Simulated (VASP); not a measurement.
# TiSi5 in VASP: further runs, part 3 of 4

VASP 6.6.1. The steps go on from the part before.

### 4 Single point, PBE

The input, INCAR:

```
  PREC = Accurate
  ENCUT = 400
  EDIFF = 1E-6
  ISMEAR = -1
  SIGMA = 0.0862
  LREAL = Auto
  LASPH = T
  NELM = 120
  ALGO = Normal
  ISIF = 2
  LWAVE = F
  LCHARG = F
  GGA = PE
  NBANDS = 82
  ISYM = -1
  GGA_COMPAT = F
```

The input, KPOINTS:

```
explicit points
1
Reciprocal
  0.25000000   0.25000000   0.25000000 1
```

The input, POSCAR:

```
TiSi5
1.0
    7.3792880000     -0.0073480000     -0.0270630000
   -0.0073480000      7.1740870000     -0.0200730000
   -0.0270630000     -0.0200730000      7.3139990000
Si Ti
20 4
Direct
    0.9486041075      0.7242928871      0.0825408650
    0.5018104783      0.4566819840      0.1851731829
    0.0848657687      0.7456240041      0.4089015644
    1.0120485647      0.1598211422      0.0216333308
    0.8623092963      0.0973555567      0.3320871242
    0.4329085651      0.6859601593      0.5978104567
    0.5855799482      0.7590389833      0.9281552731
    0.1743603112      0.4345207581      0.0804823529
    0.5769390246      0.3449855541      0.6729951147
    0.5434770539      0.0634039761      0.4802058118
    0.1656677551      0.0367170372      0.5632886315
    0.2316390956      0.3162830403      0.7623157452
    0.3056581330      0.7645684763      0.1849146013
    0.8612426275      0.4091346158      0.2636834334
    0.5590939860      0.1378963097      0.1641458733
    0.9216786540      0.9258168495      0.7664090891
    0.7990293624      0.6451202529      0.6400414644
    0.6805766732      0.7569226075      0.3647567020
    0.2854009347      1.0267151446      0.9460292596
    0.6318807598      0.0854859993      0.8708183511
    0.2701912316      0.4475188548      0.4284278999
    0.7472479998      0.4357061288      0.9445970258
    0.1364210530      0.6727103767      0.7581998956
    0.9176379176      0.2890278885      0.6192105976
```

Potentials or basis: VASP PAW PBE potentials, release 64 (Si, Ti_sv).

On the command line:

```console
> cat potpaw_PBE.64/Si/POTCAR potpaw_PBE.64/Ti_sv/POTCAR > POTCAR
> mpirun -np 1 vasp_std > vasp.out
```

OUTCAR:

```text
PREC = Accurate
   ENCUT = 400
   EDIFF = 1E-6
   ISMEAR = -1
   LREAL = Auto
   LASPH = T
   NELM = 120
   ISIF = 2
   GGA = PE
   ISYM = -1

 ion  position               nearest neighbor table
   1  0.949  0.724  0.083-   3 2.59   8 2.67  14 2.71  22 2.73  16 2.74  13 2.75  23 2.78  18 2.88
                             7 2.91
   2  0.502  0.457  0.185-  15 2.33  21 2.48   8 2.53  22 2.54  13 2.64  14 2.73  18 2.83   7 2.95

   3  0.085  0.746  0.409-  13 2.32  11 2.44  21 2.54   1 2.59  23 2.64  17 2.81   6 2.94  18 3.00
                             5 3.07  14 3.10
   4  0.012  0.160  0.022-  19 2.30   8 2.34   5 2.57  16 2.59  12 2.75  14 2.75  22 2.84  20 3.05

   5  0.862  0.097  0.332-  14 2.29  24 2.53  15 2.56   4 2.57  10 2.61  18 2.80  11 2.83   3 3.07

   6  0.433  0.686  0.598-  21 2.42  23 2.49  18 2.56   7 2.71   9 2.73  17 2.73   3 2.94  10 2.96

   7  0.586  0.759  0.928-  20 2.41  22 2.61   6 2.71  17 2.76  13 2.80   1 2.91  19 2.94   2 2.95
                            16 3.00
   8  0.174  0.435  0.080-   4 2.34  12 2.51   2 2.53  21 2.64  13 2.66   1 2.67  14 2.69  23 2.93

   9  0.577  0.345  0.673-  20 2.40  22 2.43  10 2.47  24 2.58  12 2.64  17 2.72   6 2.73  21 2.97

  10  0.543  0.063  0.480-  15 2.38   9 2.47  18 2.56   5 2.61  11 2.86  20 2.93   6 2.96
  11  0.166  0.037  0.563-   3 2.44  16 2.48  12 2.52  24 2.61   5 2.83  10 2.86  19 2.93  23 2.99

  12  0.232  0.316  0.762-  19 2.51   8 2.51  11 2.52  24 2.54  21 2.64   9 2.64  23 2.65   4 2.75

  13  0.306  0.765  0.185-   3 2.32  19 2.58   2 2.64   8 2.66   1 2.75   7 2.80  21 2.91  18 3.06

  14  0.861  0.409  0.264-   5 2.29  22 2.48   8 2.69   1 2.71   2 2.73   4 2.75  24 2.77  18 2.93
                            15 3.04   3 3.10
  15  0.559  0.138  0.164-  20 2.25   2 2.33  10 2.38   5 2.56  19 2.68  22 3.02  14 3.04
  16  0.922  0.926  0.766-  17 2.39  23 2.41  11 2.48  20 2.55   4 2.59   1 2.74  24 2.83   7 3.00
                            19 3.06
  17  0.799  0.645  0.640-  18 2.34  16 2.39  23 2.64  24 2.71   9 2.72  22 2.72   6 2.73   7 2.76
                             3 2.81
  18  0.681  0.757  0.365-  17 2.34   6 2.56  10 2.56   5 2.80   2 2.83   1 2.88  14 2.93   3 3.00
                            13 3.06
  19  0.285  0.027  0.946-   4 2.30  12 2.51  13 2.58  20 2.65  15 2.68  11 2.93   7 2.94  16 3.06

  20  0.632  0.085  0.871-  15 2.25   9 2.40   7 2.41  16 2.55  19 2.65  22 2.70  10 2.93   4 3.05

  21  0.270  0.448  0.428-   6 2.42   2 2.48   3 2.54   8 2.64  12 2.64  13 2.91   9 2.97
  22  0.747  0.436  0.945-   9 2.43  14 2.48   2 2.54   7 2.61  20 2.70  17 2.72   1 2.73   4 2.84
                            24 2.89  15 3.02
  23  0.136  0.673  0.758-  16 2.41   6 2.49   3 2.64  17 2.64  12 2.65   1 2.78   8 2.93  11 2.99

  24  0.918  0.289  0.619-   5 2.53  12 2.54   9 2.58  11 2.61  17 2.71  14 2.77  16 2.83  22 2.89

IMPORTANT INFORMATION: All symmetrisations will be switched off!
NOSYMM: (Re-)initialisation of all symmetry stuff for point group C_1.

----------------------------------------------------------------------------------------

                                     Primitive cell

  volume of cell :     387.1919

  direct lattice vectors                    reciprocal lattice vectors
     7.379288000 -0.007348000 -0.027063000     0.135516409  0.000140206  0.000501818
    -0.007348000  7.174087000 -0.020073000     0.000140206  0.139391775  0.000383074
    -0.027063000 -0.020073000  7.313999000     0.000501818  0.000383074  0.136727018

  length of vectors
     7.379341284  7.174118845  7.314076613     0.135517411  0.139392372  0.136728475

  position of ions in fractional coordinates (direct lattice)
     0.948604108  0.724292887  0.082540865
     0.501810478  0.456681984  0.185173183
     0.084865769  0.745624004  0.408901564
     0.012048565  0.159821142  0.021633331
     0.862309296  0.097355557  0.332087124
     0.432908565  0.685960159  0.597810457
[... 16 lines left out ...]
     0.136421053  0.672710377  0.758199896
     0.917637918  0.289027889  0.619210598

  ion indices of the primitive-cell ions
   primitive index   ion index
                 1           1
                 2           2
                 3           3
                 4           4
                 5           5
                 6           6
[... 16 lines left out ...]
                23          23
                24          24

----------------------------------------------------------------------------------------

 KPOINTS: explicit points

Read explicit list of k-points.

 Found      1 k-points:

 Following reciprocal coordinates:
            Coordinates               Weight
  0.250000  0.250000  0.250000      1.000000
   k-points           NKPTS =      1   k-points in BZ     NKDIM =      1   number of bands    NBANDS=     82
   number of dos      NEDOS =    301   number of ions     NIONS =     24
   total plane-waves  NPLWV = 110592
   dimension x,y,z NGX =    48 NGY =   48 NGZ =   48
   dimension x,y,z NGXF=    96 NGYF=   96 NGZF=   96
   ions per type =              20   4
   NGX,Y,Z   is equivalent  to a cutoff of  10.81, 11.12, 10.91 a.u.
   NGXF,Y,Z  is equivalent  to a cutoff of  21.63, 22.25, 21.82 a.u.
 SYSTEM =  unknown system
   PREC   = accura    normal or accurate (medium, high low for compatibility)
   ISTART =      0    job   : 0-new  1-cont  2-samecut
   ICHARG =      2    charge: 1-file 2-atom 10-const
   ISPIN  =      1    spin polarized calculation?
   LNONCOLLINEAR =      F non collinear calculations
   LSORBIT =      F    spin-orbit coupling
   LASPH  =      T    aspherical Exc in radial PAW
   ENCUT  =  400.0 eV  29.40 Ry    5.42 a.u.  12.03 11.70 11.93*2*pi/ulx,y,z
   NELM   =    120;   NELMIN=  2; NELMDL= -5     # of ELM steps
   EDIFF  = 0.1E-05   stopping-criterion for ELM
   LREAL  =      T    real-space projection
   EDIFFG = 0.1E-04   stopping-criterion for IOM
   NSW    =      0    number of steps for IOM
   IBRION =     -1    ionic relax: 0-MD 1-quasi-New 2-CG
   NFREE  =      0    steps in history (QN), initial steepest desc. (CG)
   ISIF   =      2    stress and relaxation
   ISYM   =     -1    0-nonsym 1-usesym 2-fastsym
   POTIM  = 0.5000    time-step for ionic-motion
   TEBEG  =    0.0;   TEEND  =   0.0 temperature during run
   PSTRESS=    0.0 pullay stress
   NELECT =     128.0000    total number of electrons
   NUPDOWN=      -1.0000    fix difference up-down
   EMIN   =  10.00;   EMAX   =-10.00  energy-range for DOS
   EFERMI =   0.00;   METHOD = LEGACY
   ISMEAR =    -1;   SIGMA  =   0.09  broadening in eV -4-tet -1-fermi 0-gaus
   EFERMI_NEDOS =   21; number of points for ismear=-14 and -15
   IALGO  =     38    algorithm
   IMIX   =      4    mixing-type and parameters
     AMIX     =   0.40;   BMIX     =  1.00
     AMIX_MAG =   1.60;   BMIX_MAG =  1.00
  volume/ion in A,a.u.               =      16.13       108.87
  Fermi-wavevector in a.u.,A,eV,Ry     =   1.131973  2.139119 17.433999  1.281363
  Thomas-Fermi vector in A             =   2.268673
   LORBIT       =      0    0 simple, 1 ext, 2 COOP (PROOUT), +10 PAW based schemes
   GGA     = PE    functional components
   LHFCALC =     F    Hartree Fock is set to
   AEXX    =    0.0000 exact exchange contribution
   IVDW    =     0    specifies the selected vdW correction
   LEPSILON=     F    determine dielectric tensor
   LRPA    =     F    only Hartree local field effects (RPA)
 non-spin polarized calculation
  energy-cutoff  :      400.00
  volume of cell :      387.19
 maximum number of plane-waves:      7030
 NGX is ok and might be reduce to    48
   NGX = 25   NGY = 23   NGZ = 23

 number of electron     127.9999997 magnetization

 Free energy of the ion-electron system (eV)
  ---------------------------------------------------
  ext. energy  EPLUGINS =         0.00000000
  ---------------------------------------------------
  free energy    TOTEN  =      -134.81907111 eV

  energy without entropy =     -134.48390367  energy(sigma->0) =     -134.65148739

 E-fermi :   8.5903     XC(G=0): -10.8030

 val. band max:        8.5256090904   @ k =   0.2500   0.2500   0.2500
 cond. band min:       8.6571896330   @ k =   0.2500   0.2500   0.2500
 fundamental gap:      0.1315805425
 Fermi energy:         8.5903085956

 k-point     1 :       0.2500    0.2500    0.2500
  band No.  band energies     occupation
      1     -48.2463      2.00000
      2     -48.2244      2.00000
      3     -48.1337      2.00000
      4     -47.9323      2.00000
      5     -24.6825      2.00000
      6     -24.6238      2.00000
[... 68 lines left out ...]
     75      10.1424      0.00000
     76      10.1576      0.00000
 [bands above 76 left out]

------------------------ aborting loop because EDIFF is reached ----------------------------------------

  FORCE on cell =-STRESS in cart. coord.  units (eV):
  Direction    XX          YY          ZZ          XY          YZ          ZX
  --------------------------------------------------------------------------------------
  -------------------------------------------------------------------------------------
  Total       -0.1994641      3.6061529     -1.9349975     -5.7632273      8.4024374     -0.9473703
  in kB       -0.8253705     14.9220468     -8.0069051    -23.8478932     34.7687880     -3.9201620
  external PRESSURE =       2.0299238 kB  Pullay stress =       0.0000000 kB

 VOLUME and BASIS-vectors are now :
 -----------------------------------------------------------------------------
  energy-cutoff  :      400.00
  volume of cell :      387.19
      direct lattice vectors                 reciprocal lattice vectors
     7.379288000 -0.007348000 -0.027063000     0.135516409  0.000140206  0.000501818
    -0.007348000  7.174087000 -0.020073000     0.000140206  0.139391775  0.000383074
    -0.027063000 -0.020073000  7.313999000     0.000501818  0.000383074  0.136727018

 POSITION                                       TOTAL-FORCE (eV/Angst)
 -----------------------------------------------------------------------------------
      6.99247      5.18751      0.56349        -0.281867      0.127898      0.284617
      3.69464      3.26887      1.33161         0.558579      1.084912     -0.540004
      0.60970      5.34034      2.97344        -0.486704     -0.033783     -0.204061
      0.08715      1.14605      0.15469        -1.966586      0.187088      0.158946
      6.35353      0.68544      2.40359         0.222609     -2.113403     -0.175541
      3.17334      4.90596      4.34690         1.162536      0.887762      0.863373
[... 16 lines left out ...]
      0.98123      4.80986      5.52828         0.674467     -0.393472      1.127512
      6.75263      2.05434      4.49827        -0.331627     -0.297694     -0.376656
 -----------------------------------------------------------------------------------
    total drift:                                0.006400      0.001689     -0.000135

  FREE ENERGIE OF THE ION-ELECTRON SYSTEM (eV)
  ---------------------------------------------------
  free  energy   TOTEN  =      -134.8190711127 eV

  energy  without entropy=     -134.4839036673  energy(sigma->0) =     -134.65148739
```

Wall time 46 s (1 thread of Intel Xeon 6975P-C (Granite Rapids), shared host); peak memory 0.31 GiB.

What came out:

```yaml
Free_energy: -134.8191 eV
Pressure: 0.2 GPa
Largest_force: 2.383 eV/Å
```

Forces on the atoms (eV/Å):
```
Si  -0.282  0.128  0.285
Si   0.559  1.085 -0.540
Si  -0.487 -0.034 -0.204
Si  -1.967  0.187  0.159
Si   0.223 -2.113 -0.176
Si   1.163  0.888  0.863
Si  -0.445 -1.083 -0.025
Si   0.048  1.058 -0.898
Si  -1.819  0.727 -1.358
Si  -0.371 -0.263  0.572
Si   0.467 -0.450  0.142
Si   0.485  0.249  0.564
Si   0.629  0.210 -0.806
Si   0.713  1.500  1.199
Si  -0.812  0.039  0.625
Si  -0.875  1.577  0.487
Si  -0.208 -0.833  0.270
Si   0.002  0.627 -0.526
Si   0.604 -0.684 -0.083
Si   1.050 -0.935 -1.321
Ti   0.114 -0.962 -0.313
Ti   0.866 -0.225  0.333
Ti   0.674 -0.393  1.128
Ti  -0.332 -0.298 -0.377
```

Stress tensor (GPa, compression positive):
```
-0.08 -2.38 -0.39
-2.38  1.49  3.48
-0.39  3.48 -0.80
```

Caveat: the atoms stand as in a frame of molecular dynamics.

(Part 3 of 4 ends here.)
